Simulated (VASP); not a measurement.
# Ga2Au2O3 (a cell with a defect) in VASP: single point with BLYP

Aim: the single point of Ga2Au2O3 (a cell with a defect) with BLYP.

Program: VASP 6.6.1. These are calculated values, not measurements. Logs are shortened: lines on timing, memory, paths and dates and some standing lists are left out, and cuts for length are marked.

### 1 The structure

The cell holds a defect, 7 atoms: a = 2.980 Å, b = 3.008 Å, c = 12.439 Å, α = 90.61°, β = 89.38°, γ = 120.11°.

The cell was built by a generator and needn't be a form met in nature.

### 2 Single point, BLYP

The input, INCAR:

```
SYSTEM = Ga2Au2O3
PREC = Accurate ; ENCUT = 520
EDIFF = 1E-7 ; ISMEAR = -1
SIGMA = 0.1 ; LREAL = .False.
LASPH = .True. ; NELM = 100
ALGO = Fast ; ISIF = 2
LWAVE = .False. ; LCHARG = .False.
GGA = B5 ; ALDAX = 1.0
AGGAX = 1.0 ; AGGAC = 1.0
ALDAC = 0.0 ; NBANDS = 42
```

The input, KPOINTS:

```
Automatic mesh
0
Gamma
  7 7 2
  0 0 0.5
```

The input, POSCAR:

```
Ga2Au2O3
1.0
    2.9803410000     -0.0106310000      0.0162220000
   -1.4993770000      2.6073910000     -0.0159960000
    0.0665550000     -0.0373580000     12.4388960000
O Ga Au
3 2 2
Direct
    0.3334000000      0.6661030000      0.0782630000
    0.6495030000      0.3392180000      0.5800700000
    0.3231840000      0.6591670000      0.4211610000
    0.0034610000      0.0178530000      0.0023660000
    0.0066260000      0.0016000000      0.4994340000
    0.3281980000      0.6609630000      0.2450940000
    0.6687530000      0.3680950000      0.7478070000
```

Potentials or basis: VASP PAW PBE potentials, release 64 (O, Ga_d, Au).

Launch:

```console
cat potpaw_PBE.64/O/POTCAR potpaw_PBE.64/Ga_d/POTCAR potpaw_PBE.64/Au/POTCAR > POTCAR
mpirun -np 1 vasp_std > vasp.out
```

OUTCAR:

```text
SYSTEM = Ga2Au2O3
   PREC = Accurate
   ENCUT = 520
   EDIFF = 1E-7
   ISMEAR = -1
   LREAL = .False.
   LASPH = .True.
   NELM = 100
   ISIF = 2
   GGA = B5

 ion  position               nearest neighbor table
   1  0.333  0.666  0.078-   4 1.93   4 1.96   4 2.02   6 2.08
   2  0.650  0.339  0.580-   5 1.94   5 2.00   5 2.05   7 2.09
   3  0.323  0.659  0.421-   5 1.96   5 1.97   5 2.02   6 2.19
   4  0.003  0.018  0.002-   1 1.93   1 1.96   1 2.02
   5  0.007  0.002  0.499-   2 1.94   3 1.96   3 1.97   2 2.00   3 2.02   2 2.05
   6  0.328  0.661  0.245-   1 2.08   3 2.19
   7  0.669  0.368  0.748-   2 2.09

  LATTYP: Found a triclinic cell.
 ALAT       =     2.9804041081
 B/A-ratio  =     1.0030129902
 C/A-ratio  =     4.1736387747
 COS(alpha) =     0.0001174385
 COS(beta)  =     0.0108038374
 COS(gamma) =     0.4922991824

  Lattice vectors:

 A1 = (   2.9803410000,  -0.0106310000,   0.0162220000)
 A2 = (   1.4809640000,   2.5967600000,   0.0002260000)
 A3 = (   0.0665550000,  -0.0373580000,  12.4388960000)

Analysis of symmetry for initial positions (statically):
=====================================================================
 Subroutine PRICEL returns:
 Original cell was already a primitive cell.

 Routine SETGRP: Setting up the symmetry group for a
 triclinic supercell.

 Subroutine GETGRP returns: Found  1 space group operations
 (whereof  1 operations were pure point group operations)
 out of a pool of  2 trial point group operations.

The static configuration has the point symmetry C_1 .

Analysis of symmetry for dynamics (positions and initial velocities):
=====================================================================
 Subroutine PRICEL returns:
 Original cell was already a primitive cell.

 Routine SETGRP: Setting up the symmetry group for a
 triclinic supercell.

 Subroutine GETGRP returns: Found  1 space group operations
 (whereof  1 operations were pure point group operations)
 out of a pool of  2 trial point group operations.

The dynamic configuration has the point symmetry C_1 .

 Subroutine INISYM returns: Found  1 space group operations
 (whereof  1 operations are pure point group operations),
 and found     1 'primitive' translations

----------------------------------------------------------------------------------------

                                     Primitive cell

  volume of cell :      96.4596

  direct lattice vectors                    reciprocal lattice vectors
     2.980341000 -0.010631000  0.016222000     0.336228359  0.193340232 -0.001218346
    -1.499377000  2.607391000 -0.015996000     0.001364632  0.384316907  0.001146926
     0.066555000 -0.037358000 12.438896000    -0.000436732  0.000242077  0.080396050

  length of vectors
     2.980404108  3.007802368 12.439130150     0.387854920  0.384321041  0.080397601

  position of ions in fractional coordinates (direct lattice)
     0.333400000  0.666103000  0.078263000
     0.649503000  0.339218000  0.580070000
     0.323184000  0.659167000  0.421161000
     0.003461000  0.017853000  0.002366000
     0.006626000  0.001600000  0.499434000
     0.328198000  0.660963000  0.245094000
     0.668753000  0.368095000  0.747807000

  ion indices of the primitive-cell ions
   primitive index   ion index
                 1           1
                 2           2
                 3           3
                 4           4
                 5           5
                 6           6
                 7           7

----------------------------------------------------------------------------------------

 KPOINTS: Automatic mesh

Automatic generation of k-mesh.
 Grid dimensions read from file:
 generate k-points for:    7    7    2

 Generating k-lattice:

  Cartesian coordinates                     Fractional coordinates (reciprocal lattice)
     0.048032623  0.027620033 -0.000174049     0.142857143 -0.000000000  0.000000000
     0.000194947  0.054902415  0.000163847    -0.000000000  0.142857143 -0.000000000
    -0.000218366  0.000121038  0.040198025    -0.000000000  0.000000000  0.500000000

  Length of vectors
     0.055407846  0.054903006  0.040198801

  Shift w.r.t. Gamma in fractional coordinates (k-lattice)
     0.000000000  0.000000000  0.500000000

 Subroutine IBZKPT returns following result:
 ===========================================

 Found     49 irreducible k-points:

 Following reciprocal coordinates:
            Coordinates               Weight
  0.000000  0.000000  0.250000      2.000000
  0.142857 -0.000000  0.250000      2.000000
  0.285714  0.000000  0.250000      2.000000
  0.428571 -0.000000  0.250000      2.000000
 -0.428571  0.000000  0.250000      2.000000
 -0.285714 -0.000000  0.250000      2.000000
[... 16 lines left out ...]
  0.142857  0.428571  0.250000      2.000000
  0.285714  0.428571  0.250000      2.000000
 [... further k-points ...]
   k-points           NKPTS =     49   k-points in BZ     NKDIM =     49   number of bands    NBANDS=     42
   number of dos      NEDOS =    301   number of ions     NIONS =      7
   total plane-waves  NPLWV =  55296
   dimension x,y,z NGX =    24 NGY =   24 NGZ =   96
   dimension x,y,z NGXF=    48 NGYF=   48 NGZF=  192
   ions per type =               3   2   2
   NGX,Y,Z   is equivalent  to a cutoff of  13.39, 13.27, 12.83 a.u.
   NGXF,Y,Z  is equivalent  to a cutoff of  26.77, 26.53, 25.66 a.u.
 SYSTEM =  Ga2Au2O3
   PREC   = accura    normal or accurate (medium, high low for compatibility)
   ISTART =      0    job   : 0-new  1-cont  2-samecut
   ICHARG =      2    charge: 1-file 2-atom 10-const
   ISPIN  =      1    spin polarized calculation?
   LNONCOLLINEAR =      F non collinear calculations
   LSORBIT =      F    spin-orbit coupling
   LASPH  =      T    aspherical Exc in radial PAW
   ENCUT  =  520.0 eV  38.22 Ry    6.18 a.u.   5.54  5.59 23.13*2*pi/ulx,y,z
   NELM   =    100;   NELMIN=  2; NELMDL= -5     # of ELM steps
   EDIFF  = 0.1E-06   stopping-criterion for ELM
   LREAL  =      F    real-space projection
   EDIFFG = 0.1E-05   stopping-criterion for IOM
   NSW    =      0    number of steps for IOM
   IBRION =     -1    ionic relax: 0-MD 1-quasi-New 2-CG
   NFREE  =      0    steps in history (QN), initial steepest desc. (CG)
   ISIF   =      2    stress and relaxation
   ISYM   =      2    0-nonsym 1-usesym 2-fastsym
   POTIM  = 0.5000    time-step for ionic-motion
   TEBEG  =    0.0;   TEEND  =   0.0 temperature during run
   PSTRESS=    0.0 pullay stress
   NELECT =      66.0000    total number of electrons
   NUPDOWN=      -1.0000    fix difference up-down
   EMIN   =  10.00;   EMAX   =-10.00  energy-range for DOS
   EFERMI =   0.00;   METHOD = LEGACY
   ISMEAR =    -1;   SIGMA  =   0.10  broadening in eV -4-tet -1-fermi 0-gaus
   EFERMI_NEDOS =   21; number of points for ismear=-14 and -15
   IALGO  =     68    algorithm
   IMIX   =      4    mixing-type and parameters
     AMIX     =   0.40;   BMIX     =  1.00
     AMIX_MAG =   1.60;   BMIX_MAG =  1.00
  volume/ion in A,a.u.               =      13.78        92.99
  Fermi-wavevector in a.u.,A,eV,Ry     =   1.442583  2.726087 28.314361  2.081047
  Thomas-Fermi vector in A             =   2.561087
   LORBIT       =      0    0 simple, 1 ext, 2 COOP (PROOUT), +10 PAW based schemes
   GGA     = B5    functional components
   LHFCALC =     F    Hartree Fock is set to
   AEXX    =    0.0000 exact exchange contribution
   IVDW    =     0    specifies the selected vdW correction
   LEPSILON=     F    determine dielectric tensor
   LRPA    =     F    only Hartree local field effects (RPA)
 non-spin polarized calculation
 RMM-DIIS sequential band-by-band and
  energy-cutoff  :      520.00
  volume of cell :       96.46
 maximum number of plane-waves:      2634
 NGX is ok and might be reduce to    24
   NGX = 11   NGY = 11   NGZ = 47

 number of electron      66.0000007 magnetization

 Free energy of the ion-electron system (eV)
  ---------------------------------------------------
  ext. energy  EPLUGINS =         0.00000000
  ---------------------------------------------------
  free energy    TOTEN  =       -29.26205977 eV

  energy without entropy =      -29.21716341  energy(sigma->0) =      -29.23961159

 E-fermi :   6.7131     XC(G=0): -10.8971

 val. band max:        6.6363992390   @ k =  -0.1429  -0.4286   0.2500
 cond. band min:       6.7369152124   @ k =  -0.4286  -0.4286   0.2500
 fundamental gap:      0.1005159733
 Fermi energy:         6.7131151722

 k-point     1 :       0.0000    0.0000    0.2500
  band No.  band energies     occupation
      1     -14.6877      2.00000
      2     -14.0791      2.00000
      3     -12.2070      2.00000
      4      -8.9000      2.00000
      5      -8.8793      2.00000
      6      -8.7806      2.00000
[... 34 lines left out ...]
     41      17.0085      0.00000
     42      17.4822      0.00000

 k-point     2 :       0.1429   -0.0000    0.2500
  band No.  band energies     occupation
      1     -14.5637      2.00000
      2     -13.8601      2.00000
      3     -12.2434      2.00000
      4      -8.8689      2.00000
      5      -8.8456      2.00000
      6      -8.7479      2.00000
[... 34 lines left out ...]
     41      15.6796      0.00000
     42      17.4188      0.00000

 k-point     3 :       0.2857    0.0000    0.2500
  band No.  band energies     occupation
      1     -14.2796      2.00000
      2     -13.3090      2.00000
      3     -12.3309      2.00000
      4      -8.8419      2.00000
      5      -8.7727      2.00000
      6      -8.6574      2.00000
[... 34 lines left out ...]
     41      16.2878      0.00000
     42      16.4550      0.00000

 k-point     4 :       0.4286   -0.0000    0.2500
  band No.  band energies     occupation
      1     -14.0474      2.00000
      2     -12.7619      2.00000
      3     -12.4327      2.00000
      4      -8.8553      2.00000
      5      -8.7478      2.00000
      6      -8.5923      2.00000
[... 844 lines left out ...]
     41      14.1758      0.00000
     42      16.1761      0.00000

 k-point    23 :       0.1429    0.4286    0.2500
  band No.  band energies     occupation
      1     -14.0033      2.00000
      2     -12.6301      2.00000
      3     -12.4720      2.00000
      4      -8.8237      2.00000
      5      -8.7578      2.00000
      6      -8.5940      2.00000
[... 34 lines left out ...]
     41      14.1673      0.00000
     42      15.0474      0.00000

 k-point    24 :       0.2857    0.4286    0.2500
  band No.  band energies     occupation
      1     -13.9760      2.00000
      2     -12.6291      2.00000
      3     -12.4162      2.00000
      4      -8.8133      2.00000
      5      -8.7206      2.00000
      6      -8.6652      2.00000
[... 34 lines left out ...]
     41      13.8946      0.00000
     42      15.3825      0.00000

 [... further k-points ...]

------------------------ aborting loop because EDIFF is reached ----------------------------------------

  FORCE on cell =-STRESS in cart. coord.  units (eV):
  Direction    XX          YY          ZZ          XY          YZ          ZX
  --------------------------------------------------------------------------------------
  -------------------------------------------------------------------------------------
  Total        7.5858032      7.6034193      8.8741571      0.3586925      0.2661793     -0.0057599
  in kB      125.9988266    126.2914269    147.3981517      5.9578173      4.4211899     -0.0956702
  external PRESSURE =     133.2294684 kB  Pullay stress =       0.0000000 kB

 VOLUME and BASIS-vectors are now :
 -----------------------------------------------------------------------------
  energy-cutoff  :      520.00
  volume of cell :       96.46
      direct lattice vectors                 reciprocal lattice vectors
     2.980341000 -0.010631000  0.016222000     0.336228359  0.193340232 -0.001218346
    -1.499377000  2.607391000 -0.015996000     0.001364632  0.384316907  0.001146926
     0.066555000 -0.037358000 12.438896000    -0.000436732  0.000242077  0.080396050

 POSITION                                       TOTAL-FORCE (eV/Angst)
 -----------------------------------------------------------------------------------
      0.00011      1.73032      0.96826        -0.207411      0.365240     -0.014119
      1.46573      0.85590      7.22054         0.418629     -0.006908     -1.002286
      0.00289      1.69954      5.23348         0.256067      0.112082     -1.394798
     -0.01630      0.04642      0.02920         0.232975     -0.388191     -2.145600
      0.05059     -0.01456      6.21249        -0.668286     -0.120117      0.276067
      0.00342      1.71074      3.04345        -0.008261      0.004768      1.698241
      1.49097      0.92472      9.30685        -0.023712      0.033126      2.582494
 -----------------------------------------------------------------------------------
    total drift:                               -0.000423      0.000238      0.000412

  FREE ENERGIE OF THE ION-ELECTRON SYSTEM (eV)
  ---------------------------------------------------
  free  energy   TOTEN  =       -29.2620597707 eV

  energy  without entropy=      -29.2171634141  energy(sigma->0) =      -29.23961159
```

Run time: 2.8 min. Hardware: 1 thread of Intel Xeon 6975P-C (Granite Rapids), shared host; peak memory 0.34 GiB.

Results:

```yaml
Free_energy: -29.2621 eV
Pressure: 13.3 GPa
Largest_force: 2.583 eV/Å
Band_gap_on_the_k_mesh: none (metal or under the smearing width)
```

Forces on the atoms (eV/Å):
```
O   -0.207  0.365 -0.014
O    0.419 -0.007 -1.002
O    0.256  0.112 -1.395
Ga   0.233 -0.388 -2.146
Ga  -0.668 -0.120  0.276
Au  -0.008  0.005  1.698
Au  -0.024  0.033  2.582
```

Caveat: the PAW data sets were made with another functional, which shifts forces and pressure a little.
